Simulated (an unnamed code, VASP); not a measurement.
# Cross-check of Ti2NO2 (Ti2NO2 MXene, 1 layer) between VASP and the unnamed code

One calculation is typed for both programs; each brings its own data sets. How far apart do they land? Of the first pair: The structure shown is the start of the unnamed-code relaxation below; VASP solves that cell, so the two are compared at the walk's first step.

Method: plane waves, with VASP 6.6.1 beside it; PBE, in the unnamed code.

### Step 1. Set-up

The cell holds 5 atoms: 2 O, 2 Ti and 1 N. Its edges and angles: a = 3.029 Å, b = 3.029 Å, c = 20.716 Å, α = 90.0°, β = 90.0°, γ = 120.0°. Vacuum lies along c.

### Step 2. The unnamed code: relaxation, PBE

The unnamed code runs on its default PAW (the set named soft_2) files.

The two programs are compared at the cell with which this relaxation starts, whose forces are those of its first step.

File input.yaml:

```yaml
crystal:
  lattice:
    - [3.02874, 0.0, 0.0]
    - [-1.51437, 2.6229657815, 0.0]
    - [0.0, 0.0, 20.715841334]
  atoms:
    - { symbol: O, position: [0.3333333333, 0.6666666667, 0.386177895] }
    - { symbol: Ti, position: [0.6666666667, 0.3333333333, 0.4423117752] }
    - { symbol: "N", position: [0.0, 0.0, 0.5] }
    - { symbol: Ti, position: [0.3333333333, 0.6666666667, 0.5576882248] }
    - { symbol: O, position: [0.6666666667, 0.3333333333, 0.613822105] }
kpoints:
  mp_grid: { grid: [12, 12, 1] }
hamiltonian:
  xc: pbe
scf:
  occupations: { method: fermi_dirac, width: 0.05 }
  convergence: { dr2_threshold: 1.0e-08 }
efield:
  axis: 3
  dipole_correction: true
  ramp_position: 0.97
  ramp_width: 0.04
relax:
  f_tol: 0.01
  cell: { fix: [c, alpha, beta] }
output:
  write_potential: true
  write_density: true
  volumetric_format: npy
```

The run is started by

```console
$ dft run input.yaml --threads 4 --pin off --max-ram 8192MiB --backend cpu --events-out ev --progress --plain --runs-dir out
```

Numbers of over 12 decimals in the logs are rounded to 6 here.

The program printed:

```text
Warning: relax.cell: scf.convergence.dr2_threshold = 1e-8 eV is looser than the 5e-10 eV advised for a relaxation that steers and ends on the stress (1e-10 eV for each atom of the cell: 5). What an SCF threshold leaves in a stress goes as its square root, and in the free energy as the threshold itself, and one threshold admits the most on a small cell: [figures from the program's tests cut] Set scf.convergence.dr2_threshold to 5e-10 eV or tighter. The threshold is an SCF's pass mark: one that does not reach it within its budget of iterations ends unconverged, or closes short of it on a stop that the run arms, and scf.convergence.dr2_threshold's page says what that costs each kind of run
Engine: dft, aarch64-unknown-linux-gnu
Pseudopotentials: kind: paw
Pseudopotential: O, paw, valence charge 6, recommended cutoff 420 eV (normal), O.paw
Pseudopotential: Ti, paw, valence charge 12, recommended cutoff 420 eV (normal), Ti.paw
Pseudopotential: N, paw, valence charge 5, recommended cutoff 420 eV (normal), N.paw
Functional definition: PBE
  parameter kappa = 0.804
  parameter beta = 0.066725
  exchange = pbe_x(kappa = kappa, mu = beta*pi^2/3)
  correlation = pbe_c(beta = beta)
Crystal: 5 atoms, lattice volume = 164.572 Å³
Basis set: ecut = 420 eV, 3165 PW (Γ), exchange–correlation on 48×48×288 points (8 copies of the dense FFT grid, shifted against one another)
Bands: 26, of which v1, the nominal top of the filled ones, is band 21 counted from 1 (20 counted from 0)
Symmetry: 6 space group operations
k-points: 19 of 144 (time reversal used)
Non-local potential: O, projectors of the file, l = 0: 2, l = 1: 2, l = 2: 1
Non-local potential: Ti, projectors of the file, l = 0: 3, l = 1: 2, l = 2: 3, l = 3: 1
Non-local potential: N, projectors of the file, l = 0: 2, l = 1: 2, l = 2: 1
PAW form: soft (Blöchl's): semilocal exchange-correlation on the pseudo side does not see the compensation charge
PAW one-centre angular grid: O, 110 points (default); XC on 64 Gauss nodes
PAW one-centre angular grid: Ti, 590 points (default); XC on 64 Gauss nodes
PAW one-centre angular grid: N, 110 points (default); XC on 64 Gauss nodes
Initial density: superposition of atomic densities (neutral atoms: chi_scale 0, normalization atom), corrected by the library's trained network
Initial wavefunctions: pseudopotential atomic-orbital guess
Functional: x = pbe(κ = 0.804, μ = 0.219515), c = pbe(β = 0.066725)
SCF iter   1: F=—  HF=-6524.464410 eV  |F-HF|=—  |Δ(HF+E_count)|=         —  Δρ=4.84e-3  dr2=1.29e-1  ethr=1.77e-3  p=0.000 e·Å  D=6.41e-5 V/Å  ΔV_dip=-0.00 eV  dr2_dipole=1.32e-7  V_vac-E_F(+/−)=7.27/7.27 eV  ⟨swp⟩=7.4  Hψ=2430  notcnv=0
efield: sawtooth ramp at fractional position 0.9700 (set: `efield.ramp_position`, or a place that a band, a saddle search or an elastic batch's reference lends), width 0.0400; the density the first Hamiltonian is built on has a dipole p = 0.000 e·Å; the dipole correction subtracts the counter field D = 6.41e-5 V/Å, which shifts the + side's vacuum level by -0.00 eV against the − side's; the planar-averaged density in the ramp window peaks in size at 1.6e-5 e/Å³
preconditioner: auto → LDOS  [metal: Δε(μ)=0.047 eV  Ē_g=8.532 eV  σ=0.050 eV  W_gap=0.22  n_scr=14 (ndim 8)  ℏωp=14.5 eV  f_vac=0.654  D(μ)=2.48/eV (n_scr^D=10)  β→1.0]
SCF iter   2: F=—  HF=-6524.448924 eV  |F-HF|=—  |Δ(HF+E_count)|=   1.55e-2  Δρ=3.57e-3  dr2=2.22e-2  ethr=3.15e-4  p=-0.000 e·Å  D=-1.46e-4 V/Å  ΔV_dip=0.00 eV  dr2_dipole=3.97e-7  V_vac-E_F(+/−)=7.37/7.37 eV  ⟨swp⟩=2.9  Hψ=980  notcnv=0  defer=1
SCF iter   3: F=—  HF=-6524.447011 eV  |F-HF|=—  |Δ(HF+E_count)|=   1.91e-3  Δρ=1.11e-3  dr2=2.69e-3  ethr=5.42e-5  p=-0.000 e·Å  D=-3.70e-5 V/Å  ΔV_dip=0.00 eV  dr2_dipole=1.20e-7  V_vac-E_F(+/−)=7.34/7.34 eV  ⟨swp⟩=3.3  Hψ=1128  notcnv=0  defer=1
SCF iter   4: F=—  HF=-6524.446807 eV  |F-HF|=—  |Δ(HF+E_count)|=   2.05e-4  Δρ=2.02e-4  dr2=1.01e-4  ethr=6.57e-6  p=-0.000 e·Å  D=-1.58e-5 V/Å  ΔV_dip=0.00 eV  dr2_dipole=3.88e-8  V_vac-E_F(+/−)=7.35/7.35 eV  ⟨swp⟩=2.0  Hψ=668  notcnv=0  defer=1
SCF iter   5: F=—  HF=-6524.446869 eV  |F-HF|=—  |Δ(HF+E_count)|=   6.21e-5  Δρ=4.49e-5  dr2=2.20e-6  ethr=2.47e-7  p=-0.000 e·Å  D=-3.84e-6 V/Å  ΔV_dip=0.00 eV  dr2_dipole=5.05e-9  V_vac-E_F(+/−)=7.35/7.35 eV  ⟨swp⟩=2.2  Hψ=890  notcnv=0  defer=1
SCF iter   6: F=—  HF=-6524.446999 eV  |F-HF|=—  |Δ(HF+E_count)|=   1.30e-4  Δρ=1.08e-5  dr2=1.40e-7  ethr=5.37e-9  p=-0.000 e·Å  D=-8.91e-7 V/Å  ΔV_dip=0.00 eV  dr2_dipole=1.34e-9  V_vac-E_F(+/−)=7.35/7.35 eV  ⟨swp⟩=2.9  Hψ=1002  notcnv=0  defer=1
[...]
SCF 8 converged in 4 iterations: F = -6525.269087 eV  dr2 = 4.57e-9
relax step   8: F+E_penalty+E_count = -6525.26908667 eV  Δ(F+E_penalty+E_count) = -1.580e-4 eV  max|allowed force component| = 9.443e-4 eV/Å  Δτ_max = 0.0006 Å  P = -0.009 GPa  Ω = 161.318 Å³  energy of the carried Pulay correction = +1.341e-4 eV  fix = [c, alpha, beta]  reactions: c -0.005 GPa  (4 SCF iters, accepted)
iter 1 solved again at ethr=2.04e-7 eV; its pass at ethr=3.10e-3 eV (dr2=8.35e-5 eV) is discarded
SCF iter   1: F=—  HF=-6525.268846 eV  |F-HF|=—  |Δ(HF+E_count)|=         —  Δρ=3.94e-6  dr2=1.00e-8  ethr=2.04e-7  p=0.000 e·Å  D=2.14e-6 V/Å  ΔV_dip=-0.00 eV  dr2_dipole=5.65e-12  V_vac-E_F(+/−)=5.72/5.72 eV  ⟨swp⟩=4.8  Hψ=4184  notcnv=0
efield: sawtooth ramp at fractional position 0.9700 (set: `efield.ramp_position`, or a place that a band, a saddle search or an elastic batch's reference lends), width 0.0400; the density the first Hamiltonian is built on has a dipole p = 0.000 e·Å; the dipole correction subtracts the counter field D = 2.14e-6 V/Å, which shifts the + side's vacuum level by -0.00 eV against the − side's; the planar-averaged density in the ramp window peaks in size at 3.4e-6 e/Å³
eigensolver tolerance schedule: the retry pair's looser diagonalisation over-reported the residual by 8313.46 of it (diagonalisation noise at 1.20 of the residual, at the tolerance the schedule requests for it); recorded, not acted on — ethr = c·dr2/N_el stays at c = 1.0e-1
preconditioner: auto → LDOS  [metal: Δε(μ)=0.037 eV  Ē_g=9.083 eV  σ=0.050 eV  W_gap=0.18  n_scr=14 (ndim 8)  ℏωp=14.6 eV  f_vac=0.662  D(μ)=3.22/eV (n_scr^D=12)  β→1.0]
SCF iter   2: F=—  HF=-6525.268945 eV  |F-HF|=—  |Δ(HF+E_count)|=   9.85e-5  Δρ=2.89e-6  dr2=8.58e-9  ethr=2.44e-11  p=0.000 e·Å  D=2.31e-6 V/Å  ΔV_dip=-0.00 eV  dr2_dipole=1.41e-12  V_vac-E_F(+/−)=5.72/5.72 eV  ⟨swp⟩=11.1  Hψ=4640  notcnv=0
SCF iter   3: F=-6525.268945 eV  HF=-6525.268945 eV  |F-HF|=2.26e-9  |Δ(HF+E_count)|=   4.54e-9  Δρ=6.99e-7  dr2=3.25e-10  ethr=2.09e-11  p=0.000 e·Å  D=2.24e-6 V/Å  ΔV_dip=-0.00 eV  dr2_dipole=3.77e-13  V_vac-E_F(+/−)=5.72/5.72 eV  ⟨swp⟩=7.9  Hψ=3455  notcnv=0
SCF 9 converged in 3 iterations: F = -6525.268945 eV  dr2 = 3.25e-10
relax step   9: F+E_penalty+E_count = -6525.26894480 eV  Δ(F+E_penalty+E_count) = +1.419e-4 eV  max|allowed force component| = 9.991e-4 eV/Å  Δτ_max = 0.0000 Å  P = -0.009 GPa  Ω = 161.318 Å³  fix = [c, alpha, beta]  reactions: c -0.005 GPa  stress off target by 1.15e-2 GPa on what of the cell is left free  SCF on the basis re-selected at this cell (its energy is not comparable with the rows above)  (3 SCF iters)
basis re-selected at this cell: Δ(F+E_penalty+E_count) = +1.419e-4 eV, ΔP = -0.001 GPa vs the last step (what re-selecting the basis moved, of the pressure what is left beyond the Pulay correction that the steps carried, after the strain that the cell walked since its last selection, with what the two solves' SCF thresholds leave and, on support functions, any second-order correction that the steps lacked; it is no m [...]
WARN: The output density's exchange-correlation potential varies sharply where the density is thin. Do not read a vacuum level from v_tot or v_xc, or from such a field of the output density. On a cell that repeats whose density bears no net charge and no dipole along the vacuum's axis use v_es (v_loc + v_h of the components); under efield.dipole_correction with no amplitude use v_es + v_field, which holds any externa [...]
SCF converged after 3 iterations
Free energy (F): -6525.268945 eV
Harris-Foulkes:  -6525.268945 eV  (|F-HF|=2.26e-9)
Internal energy: -6525.242192 eV  (E = F + TS)
E sigma→0 (E₀):  -6525.255568 eV
Entropy (-TS):   -0.026753 eV (-5.351 meV/atom)
Fermi energy:    0.224631 eV
Dipole field:    D = 0.000001 V/Å  (p = 0.000001 e·Å, saw-weighted, corrected)
Work function:   Φ+ = 5.7190 eV   Φ− = 5.7190 eV
Levels:          The Fermi level and band energies are counted from a zero that moves with the ramp; work functions are not
--- Per-component energies (eV) ---
  E_band       = -831.041451
  E_kinetic    = 1027.719616
  E_local      = -38486.836994  (includes V_loc(G=0)·N_el)
  E_nonlocal   = 150.330983
  E_hartree    = 18708.367521
  E_xc         = -405.513889
  E_vxc        = -512.535972  (∫ρ·V_xc dr)
  E_paw        = -2534.874097  (= ΣΔE_a)
  E_vpaw       = -426.459011  (= ΣTr[D̂ρ^β])
  E_aug_tail   = 0.005287  (compensation charges beyond the density's cutoff)
  E_efield     = 0.000000  (sawtooth field / dipole correction)
  E_vefield    = -0.000011  (∫n·V_field dr)
  E_ewald      = 15015.559382
  E_smearing   = -0.026753  (= −TS)
  E_closure    = -0.000000  (closes the sum)
  Σ components = -6525.268945   (vs F -6525.268945, Δ=0.00e0)
--- Forces (eV/Å), atoms counted from 1 ---
  atom   1  O      0.00000000     0.00000000     0.00099860
  atom   2  Ti     0.00000000     0.00000000     0.00048145
  atom   3  N      0.00000000     0.00000000    -0.00000007
  atom   4  Ti     0.00000000    -0.00000000    -0.00048066
  atom   5  O      0.00000000    -0.00000000    -0.00099909
  max |Σ_I F_I| component: 2.28e-7 eV/Å
--- Stress (GPa, compression-positive) ---
       -0.011478       0.000000       0.000000
        0.000000      -0.011478       0.000000
        0.000000       0.000000      -0.005266
  P = ⅓ Tr σ = -0.0094 GPa (-0.094 kbar)
--- Band table (eV; the first three rows and the last of 19) ---
  k-point 0: bands = [... 17 lower, -2.5419, -2.0395, -2.0395, 0.2397, 0.2397, 0.9964, 1.1667, 1.1667, ... 1 higher]
  k-point 1: bands = [... 17 lower, -2.5584, -2.3672, -2.2781, 0.3312, 0.4922, 0.8310, 1.1819, 1.4522, ... 1 higher]
  k-point 2: bands = [... 17 lower, -3.5693, -2.7323, -2.2734, 0.1878, 0.8757, 1.0574, 1.3715, 1.7354, ... 1 higher]
  k-point 18: bands = [... 17 lower, -4.1869, -3.5493, -3.5493, 0.7745, 1.1791, 1.1791, 1.9671, 2.1288, ... 1 higher]
--- Relaxed structure (7 steps of the walk, 7 accepted, 2 SCFs on fresh bases) ---
  F+E_penalty+E_count = -6525.26894480 eV   max|allowed force component| = 9.991e-4 eV/Å   (the final SCF, on the basis selected at the relaxed cell)
  cell:  # Å, volume = 161.3184 Å³
    - [2.998647, -1.1136673012088582e-18, 0]
    - [-1.499323, 2.596904, 0]
    - [0, 0, 20.715841334]
  atoms:
    - { symbol: O, position: [0.333333, 0.666667, 0.393438] }
    - { symbol: Ti, position: [0.666667, 0.333333, 0.438867] }
    - { symbol: N, position: [0, 0, 0.500000] }
    - { symbol: Ti, position: [0.333333, 0.666667, 0.561133] }
    - { symbol: O, position: [0.666667, 0.333333, 0.606562] }
```

Wall time 20 s (4 threads of Arm Neoverse V1, shared host); peak memory 0.48 GiB.

(Part 1 of 2 ends here.)

[Lines on the potential files, build, host, timing and source positions are cut from VASP's logs without a mark.]

[Logs are printed without paths, hosts, clocks, repeated set-up lines and the standing remarks that a program may print on its own settings, such as how far it seeks lower states.]

[Hosts, paths, dates, database ids (printed as entryN), source tags and the programs' standing remarks are cut or masked in the printed files.]

[VASP runs that did not converge can be left out without a line of their own.]
